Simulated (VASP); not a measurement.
# TiSn (C2/m) in VASP: a series of runs

One crystal, TiSn, is run at these levels: PBE; tasks: relaxation of cell and atoms.

Program: VASP 6.6.1. These are calculated values, not measurements. Logs are shortened: lines on timing, memory, paths and dates and some standing lists are left out, and cuts for length are marked.

## 1. The crystal as given

The structure is monoclinic, space group C2/m (No. 12). The conventional cell has a = 4.822 Å, b = 4.033 Å, c = 4.108 Å, α = 90.00°, β = 95.27°, γ = 90.00°. Ti (site symmetry 2/m) is surrounded by 8 Sn at 2.88 to 3.31 Å and 4 Ti at 3.14 Å. Sn (site symmetry 2/m) has 8 Ti at 2.88 to 3.31 Å and 4 Sn at 3.14 Å as nearest neighbours.

The cell was built by a generator and needn't be a form met in nature.

## 2. Relaxation of cell and atoms, PBE

The input, INCAR:

```
ALGO = Normal
EDIFF = 1E-6
EDIFFG = -0.01
ENCUT = 520
GGA = PE
IBRION = 2
ISIF = 3
ISMEAR = 0
KPAR = 4
LASPH = T
LCHARG = F
LREAL = F
LWAVE = F
NELM = 120
NSW = 90
PREC = Accurate
SIGMA = 0.1
```

The input, KPOINTS:

```
k-points
0
Gamma
  12 12 8
```

The input, POSCAR:

```
TiSn
1.0
    2.4111524900     -2.0166029600      0.0000000000
    2.4111524900      2.0166029600      0.0000000000
   -0.3775603300      0.0000000000      4.0909211300
Ti Sn
1 1
Direct
    0.5000000000      0.5000000000      0.0000000000
    0.0000000000      0.0000000000      0.5000000000
```

Potentials or basis: VASP PAW PBE potentials, release 64 (Ti_sv, Sn_d).

The run is started by

```
> cat potpaw_PBE.64/Ti_sv/POTCAR potpaw_PBE.64/Sn_d/POTCAR > POTCAR
> mpirun -np 4 vasp_std > vasp.out
```

OUTCAR:

```text
EDIFF = 1E-6
   EDIFFG = -0.01
   ENCUT = 520
   GGA = PE
   IBRION = 2
   ISIF = 3
   ISMEAR = 0
   LASPH = T
   LREAL = F
   NELM = 120
   NSW = 90
   PREC = Accurate

 ion  position               nearest neighbor table
   1  0.500  0.500  0.000-   2 2.88   2 2.88   2 2.88   2 2.88   2 3.02   2 3.02   2 3.31   2 3.31

   2  0.000  0.000  0.500-   1 2.88   1 2.88   1 2.88   1 2.88   1 3.02   1 3.02   1 3.31   1 3.31

  LATTYP: Found a base centered monoclinic cell.
 ALAT       =     4.8223049800
 B/A-ratio  =     0.8363647544
 C/A-ratio  =     0.8519384712
 COS(beta)  =    -0.0919016806

  Lattice vectors:

 A1 = (   2.4111524900,  -2.0166029600,   0.0000000000)
 A2 = (   2.4111524900,   2.0166029600,   0.0000000000)
 A3 = (  -0.3775603300,   0.0000000000,   4.0909211300)

Analysis of symmetry for initial positions (statically):
=====================================================================
 Subroutine PRICEL returns:
 Original cell was already a primitive cell.

 Routine SETGRP: Setting up the symmetry group for a
 base centered monoclinic supercell.

 Subroutine GETGRP returns: Found  4 space group operations
 (whereof  4 operations were pure point group operations)
 out of a pool of  4 trial point group operations.

The static configuration has the point symmetry C_2h.

Analysis of symmetry for dynamics (positions and initial velocities):
=====================================================================
 Subroutine PRICEL returns:
 Original cell was already a primitive cell.

 Routine SETGRP: Setting up the symmetry group for a
 base centered monoclinic supercell.

 Subroutine GETGRP returns: Found  4 space group operations
 (whereof  4 operations were pure point group operations)
 out of a pool of  4 trial point group operations.

The dynamic configuration has the point symmetry C_2h.

 Subroutine INISYM returns: Found  4 space group operations
 (whereof  4 operations are pure point group operations),
 and found     1 'primitive' translations

----------------------------------------------------------------------------------------

                                     Primitive cell

  volume of cell :      39.7829

  direct lattice vectors                    reciprocal lattice vectors
     2.411152490 -2.016602960  0.000000000     0.207369713 -0.247941717  0.019138618
     2.411152490  2.016602960  0.000000000     0.207369713  0.247941717  0.019138618
    -0.377560330  0.000000000  4.090921130     0.000000000  0.000000000  0.244443725

  length of vectors
     3.143301422  3.143301422  4.108307132     0.323795583  0.323795583  0.244443725

  position of ions in fractional coordinates (direct lattice)
     0.500000000  0.500000000  0.000000000
     0.000000000  0.000000000  0.500000000

  ion indices of the primitive-cell ions
   primitive index   ion index
                 1           1
                 2           2

----------------------------------------------------------------------------------------

 KPOINTS: k-points

Automatic generation of k-mesh.
 Grid dimensions read from file:
 generate k-points for:   12   12    8

 Generating k-lattice:

  Cartesian coordinates                     Fractional coordinates (reciprocal lattice)
     0.017280809 -0.020661810  0.001594885     0.083333333 -0.000000000  0.000000000
     0.017280809  0.020661810  0.001594885    -0.000000000  0.083333333  0.000000000
     0.000000000  0.000000000  0.030555466     0.000000000  0.000000000  0.125000000

  Length of vectors
     0.026982965  0.026982965  0.030555466

  Shift w.r.t. Gamma in fractional coordinates (k-lattice)
     0.000000000  0.000000000  0.000000000

 Subroutine IBZKPT returns following result:
 ===========================================

 Found    320 irreducible k-points:

 Following reciprocal coordinates:
            Coordinates               Weight
  0.000000  0.000000  0.000000      1.000000
  0.083333  0.000000 -0.000000      4.000000
  0.166667  0.000000 -0.000000      4.000000
  0.250000  0.000000  0.000000      4.000000
  0.333333  0.000000 -0.000000      4.000000
  0.416667  0.000000  0.000000      4.000000
[... 16 lines left out ...]
  0.500000  0.166667 -0.000000      4.000000
 -0.416667  0.166667 -0.000000      4.000000
 [... further k-points ...]
   k-points           NKPTS =    320   k-points in BZ     NKDIM =    320   number of bands    NBANDS=     17
   number of dos      NEDOS =    301   number of ions     NIONS =      2
   total plane-waves  NPLWV =  18432
   dimension x,y,z NGX =    24 NGY =   24 NGZ =   32
   dimension x,y,z NGXF=    48 NGYF=   48 NGZF=   64
   ions per type =               1   1
   NGX,Y,Z   is equivalent  to a cutoff of  12.69, 12.69, 12.95 a.u.
   NGXF,Y,Z  is equivalent  to a cutoff of  25.39, 25.39, 25.90 a.u.
 SYSTEM =  unknown system
   PREC   = accura    normal or accurate (medium, high low for compatibility)
   ISTART =      0    job   : 0-new  1-cont  2-samecut
   ICHARG =      2    charge: 1-file 2-atom 10-const
   ISPIN  =      1    spin polarized calculation?
   LNONCOLLINEAR =      F non collinear calculations
   LSORBIT =      F    spin-orbit coupling
   LASPH  =      T    aspherical Exc in radial PAW
   ENCUT  =  520.0 eV  38.22 Ry    6.18 a.u.   5.84  5.84  7.64*2*pi/ulx,y,z
   NELM   =    120;   NELMIN=  2; NELMDL= -5     # of ELM steps
   EDIFF  = 0.1E-05   stopping-criterion for ELM
   LREAL  =      F    real-space projection
   EDIFFG = -.1E-01   stopping-criterion for IOM
   NSW    =     90    number of steps for IOM
   IBRION =      2    ionic relax: 0-MD 1-quasi-New 2-CG
   NFREE  =      1    steps in history (QN), initial steepest desc. (CG)
   ISIF   =      3    stress and relaxation
   ISYM   =      2    0-nonsym 1-usesym 2-fastsym
   POTIM  = 0.5000    time-step for ionic-motion
   TEBEG  =    0.0;   TEEND  =   0.0 temperature during run
   PSTRESS=    0.0 pullay stress
   NELECT =      26.0000    total number of electrons
   NUPDOWN=      -1.0000    fix difference up-down
   EMIN   =  10.00;   EMAX   =-10.00  energy-range for DOS
   EFERMI =   0.00;   METHOD = LEGACY
   ISMEAR =     0;   SIGMA  =   0.10  broadening in eV -4-tet -1-fermi 0-gaus
   EFERMI_NEDOS =   21; number of points for ismear=-14 and -15
   IALGO  =     38    algorithm
   IMIX   =      4    mixing-type and parameters
     AMIX     =   0.40;   BMIX     =  1.00
     AMIX_MAG =   1.60;   BMIX_MAG =  1.00
  volume/ion in A,a.u.               =      19.89       134.23
  Fermi-wavevector in a.u.,A,eV,Ry     =   1.420694  2.684722 27.461612  2.018372
  Thomas-Fermi vector in A             =   2.541582
   LORBIT       =      0    0 simple, 1 ext, 2 COOP (PROOUT), +10 PAW based schemes
   GGA     = PE    functional components
   LHFCALC =     F    Hartree Fock is set to
   AEXX    =    0.0000 exact exchange contribution
   IVDW    =     0    specifies the selected vdW correction
   LEPSILON=     F    determine dielectric tensor
   LRPA    =     F    only Hartree local field effects (RPA)
 conjugate gradient relaxation of ions
 non-spin polarized calculation
 Gauss-broadening in eV      SIGMA  =   0.10
  energy-cutoff  :      520.00
  volume of cell :       39.78
 maximum number of plane-waves:      1087
   NGX = 11   NGY = 11   NGZ = 15

--------------------------------------- Ionic step        1  -------------------------------------------

 number of electron      26.0000006 magnetization

 Free energy of the ion-electron system (eV)
  ---------------------------------------------------
  ext. energy  EPLUGINS =         0.00000000
  ---------------------------------------------------
  free energy    TOTEN  =       -12.11068158 eV

  energy without entropy =      -12.10278763  energy(sigma->0) =      -12.10673461

------------------------ aborting loop because EDIFF is reached ----------------------------------------

  FORCE on cell =-STRESS in cart. coord.  units (eV):
  Direction    XX          YY          ZZ          XY          YZ          ZX
  --------------------------------------------------------------------------------------
  -------------------------------------------------------------------------------------
  Total       -0.0785104     -0.0279266      0.0326649      0.0000000      0.0000000      0.0036848
  in kB       -3.1618538     -1.1246886      1.3155159      0.0000000      0.0000000      0.1483962
  external PRESSURE =      -0.9903422 kB  Pullay stress =       0.0000000 kB
[... 201 lines left out ...]
  energy  without entropy=      -12.1032695659  energy(sigma->0) =      -12.10709524

--------------------------------------- Ionic step        7  -------------------------------------------

 number of electron      26.0000007 magnetization

 Free energy of the ion-electron system (eV)
  ---------------------------------------------------
  ext. energy  EPLUGINS =         0.00000000
  ---------------------------------------------------
  free energy    TOTEN  =       -12.11093600 eV

  energy without entropy =      -12.10332759  energy(sigma->0) =      -12.10713180

 E-fermi :   9.7700     XC(G=0): -11.3922

 val. band max:        9.7696556226   @ k =  -0.2500   0.2500   0.3750
 cond. band min:       9.7762207029   @ k =  -0.2500  -0.4167   0.1250
 fundamental gap:      0.0065650803
 Fermi energy:         9.7700333725

 k-point     1 :       0.0000    0.0000    0.0000
  band No.  band energies     occupation
      1     -47.3749      2.00000
      2     -23.7741      2.00000
      3     -23.5341      2.00000
      4     -23.4567      2.00000
      5     -11.8150      2.00000
      6     -11.6334      2.00000
[... 9 lines left out ...]
     16      11.6316      0.00000
     17      14.2356      0.00000
[... 443 lines left out ...]
      1     -47.3549      2.00000
      2     -23.7529      2.00000
      3     -23.6658      2.00000
      4     -23.5247      2.00000
      5     -11.6751      2.00000
      6     -11.6042      2.00000
[... 9 lines left out ...]
     16      12.2935      0.00000
     17      13.4826      0.00000

 [... further k-points ...]

------------------------ aborting loop because EDIFF is reached ----------------------------------------

  FORCE on cell =-STRESS in cart. coord.  units (eV):
  Direction    XX          YY          ZZ          XY          YZ          ZX
  --------------------------------------------------------------------------------------
  -------------------------------------------------------------------------------------
  Total        0.0144859      0.0026238      0.0103372      0.0000000      0.0000000      0.0022314
  in kB        0.5845646      0.1058795      0.4171468      0.0000000      0.0000000      0.0900464
  external PRESSURE =       0.3691970 kB  Pullay stress =       0.0000000 kB
[... 17 lines left out ...]
  FREE ENERGIE OF THE ION-ELECTRON SYSTEM (eV)
  ---------------------------------------------------
  free  energy   TOTEN  =       -12.1109359992 eV

  energy  without entropy=      -12.1033275937  energy(sigma->0) =      -12.10713180

 reached required accuracy - stopping structural energy minimisation
```

It took 89 s on 4 MPI ranks of AMD EPYC 9R45 (Zen 5), shared host; peak memory 0.32 GiB.

Results:

```
Free energy                            : -12.1109 eV
Relaxed volume                         : 19.85 Å³/atom
Relaxed cell                           : a = 3.133 Å, b = 3.133 Å, c = 4.123 Å, α = 93.97°, β = 93.97°, γ = 80.03°
Space group after relaxing (to 0.05 Å) : C2/m (No. 12)
Energy gained by relaxing              : 0.1 meV/atom
Ionic steps                            : 7
Pressure after relaxing                : 0.0 GPa
Band gap on the k mesh                 : none (metal or under the smearing width)
```

The path:
```
step  energy change (eV)  largest force (eV/Å)  pressure (GPa)  volume (Å³)
   1              0.0000                0.0000           -0.10        39.78
   2             -0.0001                0.0000            0.08        39.71
   3             -0.0002                0.0000            0.11        39.68
   4             -0.0002                0.0000            0.29        39.62
   5             -0.0002                0.0000            0.20        39.66
   6             -0.0002                0.0000            0.10        39.68
   7             -0.0003                0.0000            0.04        39.70
```

Final structure:
```xyz
2
Lattice="2.3998 -2.0147 0.0008 2.3998 2.0147 0.0008 -0.3744 0.0000 4.1058" Properties=species:S:1:pos:R:3 pbc="T T T"
Ti    2.3998    0.0000    0.0008
Sn   -0.1872    0.0000    2.0529
```

## 3. Relaxation of cell and atoms, PBE

This run uses another cell than the first one, of 19.85 Å³/atom, 0.998 times its volume.

The input, INCAR:

```
ALGO = Normal
EDIFF = 1E-7
EDIFFG = -0.005
ENCUT = 520
GGA = PE
IBRION = 2
ISIF = 3
ISMEAR = 0
KPAR = 4
LASPH = T
LCHARG = F
LREAL = F
LWAVE = F
NELM = 120
NSW = 60
POTIM = 0.3
PREC = Accurate
SIGMA = 0.1
```

KPOINTS is that of step 2.

The input, POSCAR:

```
TiSn                                    
1.0
    2.3997777765     -2.0146897674      0.0008240747
    2.3997777765      2.0146897674      0.0008240747
   -0.3743799060      0.0000000000      4.1058335781
  Ti              Sn            
     1     1
Direct
     0.5000000000000000    0.5000000000000000    0.0000000000000000
     0.0000000000000000    0.0000000000000000    0.5000000000000000
```

Potentials or basis: VASP PAW PBE potentials, release 64 (Ti_sv, Sn_d).

The run is started by

```
> cat potpaw_PBE.64/Ti_sv/POTCAR potpaw_PBE.64/Sn_d/POTCAR > POTCAR
> mpirun -np 4 vasp_std > vasp.out
```

Wall time 40 s (4 MPI ranks of AMD EPYC 9R45 (Zen 5), shared host); peak memory 0.31 GiB.

It converged, with:

* Free energy: -12.1109 eV
* Relaxed volume: 19.86 Å³/atom
* Relaxed cell: a = 3.134 Å, b = 3.134 Å, c = 4.124 Å, α = 93.97°, β = 93.97°, γ = 80.02°
* Space group after relaxing (to 0.05 Å): C2/m (No. 12)
* Energy gained by relaxing: 0.0 meV/atom
* Ionic steps: 2
* Pressure after relaxing: 0.0 GPa
* Band gap on the k mesh: none (metal or under the smearing width)

Final structure:
```xyz
2
Lattice="2.4002 -2.0148 0.0009 2.4002 2.0148 0.0009 -0.3743 0.0000 4.1065" Properties=species:S:1:pos:R:3 pbc="T T T"
Ti    2.4002    0.0000    0.0009
Sn    2.2131    2.0148    2.0542
```

Levels at points of the mesh, in eV from the Fermi level:
| k point | band 9 | band 10 | band 11 | band 12 | band 13 | band 14 | band 15 | band 16 | band 17 |
| --- | --- | --- | --- | --- | --- | --- | --- | --- | --- |
| (0.00, 0.00, 0.00) | -21.27 | -10.93 | -1.62 | -1.35 | -0.71 | 1.13 | 1.48 | 1.86 | 4.46 |
| (0.50, 0.00, 0.00) | -21.21 | -7.51 | -5.69 | -2.17 | -0.77 | 1.00 | 1.31 | 2.86 | 4.34 |
| (0.50, 0.50, 0.00) | -21.16 | -5.56 | -3.61 | -1.44 | -0.83 | -0.22 | 0.11 | 2.18 | 2.65 |
| (0.00, 0.00, 0.50) | -21.27 | -9.79 | -5.94 | -0.72 | 0.17 | 0.31 | 1.01 | 1.84 | 7.23 |
| (0.50, 0.00, 0.50) | -21.19 | -7.37 | -4.35 | -2.65 | -1.39 | 0.99 | 1.22 | 1.28 | 2.41 |
| (0.50, 0.50, 0.50) | -21.16 | -4.15 | -3.82 | -2.98 | -2.77 | 1.12 | 2.09 | 2.65 | 3.13 |
